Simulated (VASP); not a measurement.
**A slab model of Al(100), strained**

Wanted: how Al(100), strained relaxes, and what it costs to take an electron out.

Program: VASP 6.6.1. Level of theory: PBE; plane waves and PAW (Al). Results are calculated unless marked as measured.

## (1) Starting point

The cell holds 8 atoms: 8 Al. Its edges and angles: a = 3.988 Å, b = 3.988 Å, c = 24.150 Å, α = 90.0°, β = 90.0°, γ = 90.0°. Vacuum lies along c.

## (2) Surface relaxation

All atoms relax at the fixed cell.

INCAR

```
SYSTEM = Al
PREC = Normal
ENCUT = 300
EDIFF = 1E-05
NELM = 120
ISMEAR = -1
SIGMA = 0.1
LREAL = .FALSE.
ALGO = Fast
GGA = PE
NBANDS = 20
LORBIT = 11
LWAVE = .FALSE.
LCHARG = .FALSE.
KPAR = 4
IBRION = 2
NSW = 40
ISIF = 2
EDIFFG = -0.03
POTIM = 0.4
MAXMIX = 40
IDIPOL = 3
LDIPOL = .TRUE.
DIPOL = 0.5 0.5 0.5
```

POSCAR

```
Al
1.0
    3.9880822500      0.0000000000      0.0000000000
    0.0000000000      3.9880822500      0.0000000000
    0.0000000000      0.0000000000     24.1503384518
Al
8
Direct
    0.0000000000      0.5000000000      0.3726655847
    0.5000000000      0.0000000000      0.3726655847
    0.0000000000      0.0000000000      0.4575551949
    0.5000000000      0.5000000000      0.4575551949
    0.0000000000      0.5000000000      0.5424448051
    0.5000000000      0.0000000000      0.5424448051
    0.0000000000      0.0000000000      0.6273344153
    0.5000000000      0.5000000000      0.6273344153
```

KPOINTS

```
Automatic mesh
0
Gamma
8 8 1
0 0 0
```

Potentials, in the order of the species: Al (PBE family, release 64).

Started as:

```sh
mpirun -np 4 vasp_std
```

Log:

```text
[banner, memory and clock lines left out]
running    4 mpi-ranks, on    1 nodes
 distrk:  each k-point on    1 cores,    4 groups
 distr:  one band on    1 cores,    1 groups

 POSCAR found type information on POSCAR Al
 POSCAR found :  1 types and       8 ions
 LDA part: xc-table for (Slater+PW92), standard interpolation
 POSCAR, INCAR and KPOINTS ok, starting setup
 FFT: planning ... GRIDC
 FFT: planning ... GRID_SOFT
 FFT: planning ... GRID
 WAVECAR not read
 entering main loop
       N       E                     dE             d eps       ncg     rms          rms(c)
DAV:   1     0.552315843602E+02    0.55232E+02   -0.56074E+03   600   0.549E+02
DAV:   2    -0.261426472523E+02   -0.81374E+02   -0.79367E+02   872   0.119E+02
DAV:   3    -0.292893712915E+02   -0.31467E+01   -0.30847E+01   708   0.247E+01
DAV:   4    -0.294296766823E+02   -0.14031E+00   -0.14020E+00  1048   0.630E+00
DAV:   5    -0.294325925292E+02   -0.29158E-02   -0.29157E-02   968   0.738E-01    0.419E+00
RMM:   6    -0.283374166826E+02    0.10952E+01   -0.20913E+00   604   0.231E+00    0.228E+00
RMM:   7    -0.282043198307E+02    0.13310E+00   -0.30245E-01   618   0.185E+00    0.110E+00
RMM:   8    -0.281643844611E+02    0.39935E-01   -0.17639E-01   624   0.131E+00    0.315E-01
RMM:   9    -0.281615750945E+02    0.28094E-02   -0.34024E-02   651   0.687E-01    0.131E-01
RMM:  10    -0.281605198122E+02    0.10553E-02   -0.60409E-03   648   0.346E-01    0.858E-02
RMM:  11    -0.281608837556E+02   -0.36394E-03   -0.37717E-03   666   0.220E-01    0.319E-02
RMM:  12    -0.281613764880E+02   -0.49273E-03   -0.76025E-04   707   0.117E-01    0.340E-02
RMM:  13    -0.281623551996E+02   -0.97871E-03   -0.35953E-04   602   0.694E-02    0.141E-02
RMM:  14    -0.281626812736E+02   -0.32607E-03   -0.12482E-04   561   0.423E-02    0.753E-03
RMM:  15    -0.281630309638E+02   -0.34969E-03   -0.42301E-05   461   0.281E-02    0.472E-03
RMM:  16    -0.281630463152E+02   -0.15351E-04   -0.10891E-05   415   0.176E-02    0.585E-03
RMM:  17    -0.281630845442E+02   -0.38229E-04   -0.67835E-06   411   0.128E-02    0.315E-03
RMM:  18    -0.281631067612E+02   -0.22217E-04   -0.45996E-06   375   0.106E-02    0.155E-03
RMM:  19    -0.281631315776E+02   -0.24816E-04   -0.25405E-06   297   0.782E-03    0.605E-04
RMM:  20    -0.281631382141E+02   -0.66366E-05   -0.66588E-07   245   0.614E-03
   1 F= -.28163138E+02 E0= -.28109205E+02  d E =-.281631E+02
 curvature:   0.00 expect dE= 0.000E+00 dE for cont linesearch  0.000E+00
 trial: gam= 0.00000 g(F)=  0.130E-02 g(S)=  0.000E+00 ort = 0.000E+00 (trialstep = 0.100E+01)
 search vector abs. value=  0.130E-02
 bond charge predicted
       N       E                     dE             d eps       ncg     rms          rms(c)
DAV:   1    -0.281642324024E+02   -0.11008E-02   -0.81257E-03   684   0.436E-01    0.259E-02
RMM:   2    -0.281642210954E+02    0.11307E-04   -0.47764E-04   622   0.113E-01    0.123E-02
RMM:   3    -0.281642208813E+02    0.21414E-06   -0.92110E-05   622   0.497E-02
   2 F= -.28164221E+02 E0= -.28110339E+02  d E =-.108267E-02
 trial-energy change:   -0.001083  1 .order   -0.001081   -0.001296   -0.000866
 step:   3.0146(harm=  3.0146)  dis= 0.00816  next Energy=   -28.165091 (dE=-0.195E-02)
 bond charge predicted
       N       E                     dE             d eps       ncg     rms          rms(c)
DAV:   1    -0.281651574537E+02   -0.93636E-03   -0.32301E-02   640   0.875E-01    0.484E-02
RMM:   2    -0.281651021949E+02    0.55259E-04   -0.15316E-03   633   0.223E-01    0.100E-02
RMM:   3    -0.281651260179E+02   -0.23823E-04   -0.32745E-04   689   0.988E-02    0.143E-02
RMM:   4    -0.281651402063E+02   -0.14188E-04   -0.68310E-05   560   0.464E-02    0.158E-02
RMM:   5    -0.281651429938E+02   -0.27875E-05   -0.86172E-06   370   0.211E-02
   3 F= -.28165143E+02 E0= -.28111277E+02  d E =-.200478E-02
 curvature:  -1.51 expect dE=-0.891E-04 dE for cont linesearch -0.730E-06
 trial: gam= 0.02632 g(F)=  0.591E-04 g(S)=  0.000E+00 ort = 0.250E-04 (trialstep = 0.140E+01)
 search vector abs. value=  0.614E-04
 reached required accuracy - stopping structural energy minimisation
```

Run time: 11 s. Hardware: 4 MPI ranks of Intel Xeon 6975P-C (Granite Rapids), shared host; peak memory 0.76 GiB.

Lines that name or quote the potential files are left out of all logs, and their timing lines are given in words.

OUTCAR, selected parts (step 2):

```text
ion  position               nearest neighbor table
   1  0.000  0.500  0.373-   2 2.82   2 2.82   2 2.82   2 2.82   3 2.86   4 2.86   4 2.86   3 2.86

  LATTYP: Found a simple tetragonal cell.
 ALAT       =     3.9880822500
 C/A-ratio  =     6.0556269750

 Subroutine GETGRP returns: Found 16 space group operations
 (whereof  8 operations were pure point group operations)

The static configuration has the point symmetry C_4v.
 The point group associated with its full space group is D_4h.

 Found     15 irreducible k-points:

   k-points           NKPTS =     15   k-points in BZ     NKDIM =     15   number of bands    NBANDS=     20

   dimension x,y,z NGX =    18 NGY =   18 NGZ =  108
   dimension x,y,z NGXF=    36 NGYF=   36 NGZF=  216

   ENCUT  =  300.0 eV  22.05 Ry    4.70 a.u.   5.63  5.63 34.11*2*pi/ulx,y,z

   NELECT =      24.0000    total number of electrons

 k-points in reciprocal lattice and weights: Automatic mesh
   0.00000000  0.00000000  0.00000000       0.016
   0.12500000  0.00000000  0.00000000       0.062
   0.25000000  0.00000000  0.00000000       0.062
   0.37500000  0.00000000  0.00000000       0.062
   0.50000000  0.00000000  0.00000000       0.031
   0.12500000  0.12500000  0.00000000       0.062
   0.25000000  0.12500000  0.00000000       0.125
   0.37500000  0.12500000  0.00000000       0.125
   0.50000000  0.12500000  0.00000000       0.062
[...]
0.50000000  0.37500000  0.00000000       0.062
   0.50000000  0.50000000  0.00000000       0.016

 dipolmoment           0.000000      0.000000      0.000000 electrons x Angstroem

 average (electrostatic) potential at core
       1 -80.5962       2 -80.5962       3 -80.5581       4 -80.5581       5 -80.5581
       6 -80.5581       7 -80.5962       8 -80.5962

 E-fermi :  -0.0275

 k-point     1 :       0.0000    0.0000    0.0000
  band No.  band energies     occupation
    ...
      7      -2.1616      2.00000
      8      -1.0767      1.99994
      9      -1.0767      1.99994
     10      -0.9197      1.99973
     11      -0.9197      1.99973
     12       0.5009      0.01009
     13       0.5009      0.01009
     14       0.8405      0.00034
     15       0.8405      0.00034
     16       1.2478      0.00001
    ...

 k-point     2 :       0.1250    0.0000    0.0000
  band No.  band energies     occupation
    ...
      7      -2.2134      2.00000
      8      -2.0264      2.00000
      9      -0.9437      1.99979
     10      -0.7528      1.99858
     11      -0.5398      1.98816
     12       0.5336      0.00729
     13       0.9312      0.00014
     14       0.9731      0.00009
     15       1.3808      0.00000
     16       1.9989      0.00000
    ...

 k-point     3 :       0.2500    0.0000    0.0000
  band No.  band energies     occupation
    ...
      7      -2.2527      2.00000
      8      -1.8149      2.00000
      9      -1.6213      2.00000
     10      -0.5448      1.98873
     11      -0.3651      1.93390
     12       0.5163      0.00866
     13       1.0205      0.00006
     14       1.3709      0.00000
     15       1.7643      0.00000
     16       2.4521      0.00000
    ...

  Total       -1.6085311     -1.6085311      0.1246345      0.0000000      0.0000000      0.0000000
  in kB       -6.7094762     -6.7094762      0.5198731      0.0000000      0.0000000      0.0000000
  external PRESSURE =      -4.2996931 kB  Pullay stress =       0.0000000 kB

  energy-cutoff  :      300.00
  volume of cell :      384.11
      direct lattice vectors                 reciprocal lattice vectors
     3.988082250  0.000000000  0.000000000     0.250747085  0.000000000  0.000000000
     0.000000000  3.988082250  0.000000000     0.000000000  0.250747085  0.000000000
     0.000000000  0.000000000 24.150338452     0.000000000  0.000000000  0.041407287

 POSITION                                       TOTAL-FORCE (eV/Angst)
 -----------------------------------------------------------------------------------
      0.00000      1.99404      8.99314        -0.000000     -0.000000     -0.016065
      1.99404      0.00000      8.99314        -0.000000      0.000000     -0.016065
      0.00000      0.00000     11.05827        -0.000000     -0.000000     -0.011181
      1.99404      1.99404     11.05827        -0.000000     -0.000000     -0.011181
      0.00000      1.99404     13.09206         0.000000      0.000000      0.011181
      1.99404      0.00000     13.09206         0.000000      0.000000      0.011181
      0.00000      0.00000     15.15719         0.000000      0.000000      0.016065
      1.99404      1.99404     15.15719         0.000000     -0.000000      0.016065
 -----------------------------------------------------------------------------------
    total drift:                               -0.000000     -0.000000      0.000000

  FREE ENERGIE OF THE ION-ELECTRON SYSTEM (eV)
  ---------------------------------------------------
  free  energy   TOTEN  =       -28.1651429938 eV

  energy  without entropy=      -28.0574106078  energy(sigma->0) =      -28.11127680

 reached required accuracy - stopping structural energy minimisation

 vacuum level on the upper side and lower side of the slab         4.207         4.207

 total charge
# of ion       s       p       d       tot
------------------------------------------
    1        0.468   0.303   0.000   0.771
    2        0.468   0.303   0.000   0.771
    3        0.429   0.349   0.000   0.778
    4        0.429   0.349   0.000   0.778
    5        0.429   0.349   0.000   0.778
    6        0.429   0.349   0.000   0.778
    7        0.468   0.303   0.000   0.771
    8        0.468   0.303   0.000   0.771
--------------------------------------------------
tot          3.588   2.607   0.000   6.195

[... 3 further parts left out ...]
```

The run keeps the 16 symmetry operations of its start, so it cannot find a distortion of lower symmetry.

Step by step:

```csv
step,energy less that of the first step (eV),largest force (eV/Å)
1,0.0000,0.0702
2,-0.0011,0.0441
3,-0.0020,0.0161
```

The relaxed structure:

```xyz
8
Lattice="3.9881 0.0000 0.0000 0.0000 3.9881 0.0000 0.0000 0.0000 24.1503" Properties=species:S:1:pos:R:3
Al    0.0000    1.9940    8.9931
Al    1.9940    0.0000    8.9931
Al    0.0000    0.0000   11.0583
Al    1.9940    1.9940   11.0583
Al    0.0000    1.9940   13.0921
Al    1.9940    0.0000   13.0921
Al    0.0000    0.0000   15.1572
Al    1.9940    1.9940   15.1572
```

This step gave:

```yaml
electronic_cycles: 28
electrons: 24
free_energy_toten: -28.17 eV
energy_at_zero_smearing: -28.11 eV
fermi_energy: -0.0275 eV
metallic: yes
dipole_moment: 0, 0, 0 e·Å
```

The run ended after 3 ionic steps, 0.002 eV below its first step, once the forces on the free atoms met EDIFFG = -0.03.

[end of part 1 of 3]

[Lines on the potential files, build, host, timing and source positions are cut from VASP's logs without a mark.]

[Logs are printed without paths, hosts, clocks, repeated set-up lines and the standing remarks that a program may print on its own settings, such as how far it seeks lower states.]

[Hosts, paths, dates, database ids (printed as entryN), source tags and the programs' standing remarks are cut or masked in the printed files.]

[Runs that stopped without an error message from VASP are left out.]

[In band tables of VASP the shares of atoms and orbitals are scaled to a sum of 1 inside the atoms' spheres.]
